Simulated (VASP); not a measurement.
Consider the following.

```xyz
6
Lattice="4.9904 0.0000 0.0000 -2.4952 4.3218 0.0000 0.0000 0.0000 4.1021" Properties=species:S:1:pos:R:3 pbc="T T T"
Fe     2.4952     0.0000     0.0000
Fe     1.2476     2.1609     0.0000
Fe    -1.2476     2.1609     0.0000
Ge     0.0000     0.0000     0.0000
Ge     0.0000     2.8812     2.0511
Ge     2.4952     1.4406     2.0511
```

Method: r2SCAN meta-GGA, VASP's PBE PAW potentials (set 64) (plane waves; VASP). Numerical set-up: 400 eV cut-off, 8×8×8 Γ-centred mesh, tetrahedra with Blöchl corrections, potentials Fe Ge_d.

The cores are frozen, which limits the accuracy of field gradients. The run starts ferromagnetic, with all Fe moments parallel. Hexagonal FeGe is in fact an antiferromagnet whose Fe layers alternate along c, an order that this one-layer cell can't hold.

Give the principal components of the electric field gradient (V/Å², ordered |Vzz| ≥ |Vxx| ≥ |Vyy|) and the asymmetry η = (Vyy − Vxx)/Vzz at each nucleus.

| atom | Vxx | Vyy | Vzz | η |
|---|---|---|---|---|
| Fe1 | 24.7 | 21.1 | -45.9 | 0.08 |
| Fe2 | 24.7 | 21.1 | -45.9 | 0.08 |
| Fe3 | 24.7 | 21.1 | -45.9 | 0.08 |
| Ge4 | -120.5 | -120.5 | 240.9 | 0.00 |
| Ge5 | 77.1 | 77.0 | -154.1 | 0.00 |
| Ge6 | 77.1 | 77.0 | -154.1 | 0.00 |

The structure comes from a computed database's FeGe entry (P6/mmm); how it stands against other phases isn't given here. It was relaxed first.
